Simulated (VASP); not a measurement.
These are modified Becke-Johnson potential (mBJ), VASP's LDA PAW potentials (set 64) (plane waves; VASP) values and carry that method's errors.

A VASP calculation is set up with these files.

### KPOINTS_OPT
```
k-points along high-symmetry lines
15
Line-mode
Reciprocal
  0.000000   0.000000   0.000000 ! GAMMA
  0.500000   0.500000   0.000000 ! S

  0.000000   0.000000   0.000000 ! GAMMA
  0.000000   0.000000   0.500000 ! Z

  0.000000   0.000000   0.000000 ! GAMMA
  0.500000   0.000000   0.000000 ! X

  0.000000   0.000000   0.000000 ! GAMMA
  0.000000   0.500000   0.000000 ! Y

  0.000000   0.000000   0.000000 ! GAMMA
  0.500000   0.000000   0.500000 ! U

  0.000000   0.000000   0.000000 ! GAMMA
  0.000000   0.500000   0.500000 ! T

  0.500000   0.500000   0.000000 ! S
  0.500000   0.500000   0.500000 ! R

  0.000000   0.000000   0.500000 ! Z
  0.500000   0.500000   0.500000 ! R
```

INCAR:
```
ISIF = 0
EDIFF = 1E-6
NELM = 200
METAGGA = MBJ
LORBIT = 11   ! lm-projected
LMAXMIX = 4   ! l cut-off of mixed one-centre charges
ENCUT = 400
ALGO = Normal   ! blocked Davidson
LCHARG = .FALSE.
LWAVE = .FALSE.
LMIXTAU = .TRUE.
SYSTEM = InP
LASPH = .TRUE.
ISMEAR = 0   ! Gaussian
SIGMA = 0.05   ! width (eV)
LREAL = .FALSE.
PREC = Accurate
```

**POSCAR**
```
InP
1
    4.1258301952     0.0000000000     0.0000000000
    0.0000000000     4.1258301952     0.0000000000
    0.0000000000     0.0000000000     5.8141732738
In P
2 2
Direct
  0.0000000000   0.0000000000   0.0000000000
  0.5000000000   0.5000000000   0.5000000000
  0.5000000000   0.0000000000   0.2500000000
  0.0000000000   0.5000000000   0.7500000000
```

File KPOINTS:
```
Regular mesh
0
G
6 6 4
0 0 0
```

POTCAR, in this order: In_d P (LDA.64 set). Program: vasp_std. Read from the step before: WAVECAR.

The run wrote:

### OSZICAR
```
       N       E                     dE             d eps       ncg     rms          rms(c)
DAV:   1    -0.163330064182E+03   -0.16333E+03   -0.28043E+00  1740   0.248E+01    0.226E+00
DAV:   2    -0.163746110667E+03   -0.41605E+00   -0.27108E+00  1320   0.126E+01    0.619E+00
DAV:   3    -0.163844594287E+03   -0.98484E-01   -0.12533E-01  1668   0.255E+00    0.671E+00
DAV:   4    -0.163824409079E+03    0.20185E-01   -0.46065E-03  2106   0.541E-01    0.661E+00
DAV:   5    -0.163595340162E+03    0.22907E+00   -0.16966E-02  1516   0.122E+00    0.609E+00
DAV:   6    -0.162466458826E+03    0.11289E+01   -0.14660E-01  1722   0.585E+00    0.501E+00
DAV:   7    -0.162335044400E+03    0.13141E+00   -0.38464E-02  1620   0.160E+00    0.520E+00
DAV:   8    -0.162952546581E+03   -0.61750E+00   -0.35044E-02  1392   0.160E+00    0.688E+00
DAV:   9    -0.161837970313E+03    0.11146E+01   -0.14956E-01  1444   0.252E+00    0.280E+00
DAV:  10    -0.161847370478E+03   -0.94002E-02   -0.36350E-02  1376   0.173E+00    0.246E+00
DAV:  11    -0.161822392111E+03    0.24978E-01   -0.10309E-03  1490   0.237E-01    0.240E+00
DAV:  12    -0.161856262900E+03   -0.33871E-01   -0.25635E-04  1812   0.110E-01    0.235E+00
DAV:  13    -0.161777545153E+03    0.78718E-01   -0.40856E-03  1580   0.356E-01    0.143E+00
DAV:  14    -0.161796686440E+03   -0.19141E-01   -0.51088E-03  1560   0.685E-01    0.891E-01
DAV:  15    -0.161818015565E+03   -0.21329E-01   -0.72895E-04  1356   0.211E-01    0.757E-01
DAV:  16    -0.161799803907E+03    0.18212E-01   -0.19456E-03  1582   0.297E-01    0.253E-01
DAV:  17    -0.161812231324E+03   -0.12427E-01   -0.37280E-04  1440   0.106E-01    0.254E-01
DAV:  18    -0.161800979766E+03    0.11252E-01   -0.82053E-05  1412   0.837E-02    0.158E-01
DAV:  19    -0.161790887071E+03    0.10093E-01   -0.17508E-05  1550   0.498E-02    0.108E-01
DAV:  20    -0.161783992115E+03    0.68950E-02   -0.57660E-05  1334   0.418E-02    0.443E-02
DAV:  21    -0.161780913436E+03    0.30787E-02   -0.11966E-05  1468   0.248E-02    0.273E-02
DAV:  22    -0.161780164228E+03    0.74921E-03   -0.25771E-06  1182   0.136E-02    0.136E-02
DAV:  23    -0.161780199990E+03   -0.35762E-04   -0.42549E-07   750   0.475E-03    0.732E-03
DAV:  24    -0.161779320914E+03    0.87908E-03   -0.36554E-07   726   0.395E-03    0.199E-03
DAV:  25    -0.161779411523E+03   -0.90608E-04   -0.13049E-07   696   0.346E-03    0.282E-03
DAV:  26    -0.161779291152E+03    0.12037E-03   -0.53049E-08   684   0.206E-03    0.212E-03
DAV:  27    -0.161779415846E+03   -0.12469E-03   -0.34629E-08   690   0.181E-03    0.132E-03
DAV:  28    -0.161779454255E+03   -0.38409E-04   -0.22020E-08   684   0.179E-03    0.408E-04
DAV:  29    -0.161779489534E+03   -0.35279E-04   -0.13039E-08   696   0.960E-04    0.689E-04
DAV:  30    -0.161779494258E+03   -0.47240E-05   -0.84457E-09   684   0.808E-04    0.913E-04
DAV:  31    -0.161779497134E+03   -0.28755E-05   -0.64553E-09   696   0.583E-04    0.127E-03
DAV:  32    -0.161779504138E+03   -0.70042E-05   -0.45070E-09   684   0.572E-04    0.144E-03
DAV:  33    -0.161779509414E+03   -0.52762E-05   -0.32568E-09   696   0.372E-04    0.171E-03
DAV:  34    -0.161779511686E+03   -0.22716E-05   -0.23848E-09   684   0.373E-04    0.186E-03
DAV:  35    -0.161779512729E+03   -0.10436E-05   -0.17853E-09   696   0.256E-04    0.206E-03
DAV:  36    -0.161779512692E+03    0.37669E-07   -0.13358E-09   684   0.259E-04
   1 F= -.16177951E+03 E0= -.16177951E+03  d E =-.224486E-12
       N       E                     dE             ncg
       N       E                     dE             ncg
       N       E                     dE             ncg
       N       E                     dE             ncg
```

**OUTCAR**
```
------------------------ aborting loop because EDIFF is reached ----------------------------------------
  volume of cell :       98.97
      direct lattice vectors                 reciprocal lattice vectors
     4.125830195  0.000000000  0.000000000     0.242375462  0.000000000  0.000000000
     0.000000000  4.125830195  0.000000000     0.000000000  0.242375462  0.000000000
     0.000000000  0.000000000  5.814173274     0.000000000  0.000000000  0.171993498
  FREE ENERGIE OF THE ION-ELECTRON SYSTEM (eV)
  ---------------------------------------------------
  free  energy   TOTEN  =      -161.7795126915 eV

  energy  without entropy=     -161.7795126915  energy(sigma->0) =     -161.77951269

     CMBJ =    1.0000

     CMBJA=   -0.0120

     CMBJB=    1.0230

     CMBJE=    0.5000

    CMBJ =    1.2237

 total charge

# of ion       s       p       d       tot
------------------------------------------
    1        0.761   0.793   9.918  11.472
    2        0.761   0.793   9.918  11.472
    3        1.006   1.576   0.000   2.582
    4        1.006   1.576   0.000   2.582
--------------------------------------------------
tot          3.533   4.738  19.837  28.108
```
(Selected blocks of OUTCAR.)

**OUTCAR**
```
 val. band max:        5.3455433997   @ k =   0.0000   0.0000   0.0000

 cond. band min:       7.0889816784   @ k =   0.0000   0.0000   0.0000


 Fermi energy:         5.5727447173

 k-point     1 :       0.0000    0.0000    0.0000
  band No.  band energies     occupation
      1      -9.3796      2.00000
      2      -9.2053      2.00000
      3      -9.2053      2.00000
      4      -9.2034      2.00000
      5      -9.1038      2.00000
      6      -9.1038      2.00000
      7      -9.0600      2.00000
      8      -9.0136      2.00000
      9      -9.0117      2.00000
     10      -8.9781      2.00000
     11      -6.0798      2.00000
     12      -3.7358      2.00000
     13      -0.0848      2.00000
     14       3.1055      2.00000
     15       3.1055      2.00000
     16       5.3273      2.00000
     17       5.3273      2.00000
     18       5.3455      2.00000
     19       7.0890      0.00000
     20       7.7848      0.00000
     21       8.2959      0.00000
     22      10.0701      0.00000

 k-point     2 :       0.1667    0.0000    0.0000
  band No.  band energies     occupation
      1      -9.3666      2.00000
      2      -9.2266      2.00000
      3      -9.1982      2.00000
      4      -9.1918      2.00000
      5      -9.1169      2.00000
      6      -9.1100      2.00000
      7      -9.0501      2.00000
      8      -9.0139      2.00000
      9      -9.0116      2.00000
     10      -8.9848      2.00000
     11      -5.8709      2.00000
     12      -3.7199      2.00000
     13      -0.0180      2.00000
     14       2.5295      2.00000
     15       3.2747      2.00000
     16       3.9861      2.00000
     17       4.8752      2.00000
     18       5.2315      2.00000
     19       8.0184      0.00000
     20       8.1593      0.00000
     21       9.3191      0.00000
     22      10.0189      0.00000

 k-point     3 :       0.3333    0.0000    0.0000
  band No.  band energies     occupation
      1      -9.3399      2.00000
...
```

mBJ is a potential without an energy functional, so only the levels count. Unless said otherwise, spin-orbit coupling is left out, though it shifts the bands of the heavy elements here.

The compound is InP in the zinc blende structure. This cell is a film held at an in-plane strain of +0 % and +0 %. It is not exactly cubic, though: it is slightly too short along c, and this small tetragonal distortion splits the top of the valence band at Γ, which would be threefold degenerate in cubic zinc blende without spin-orbit coupling.
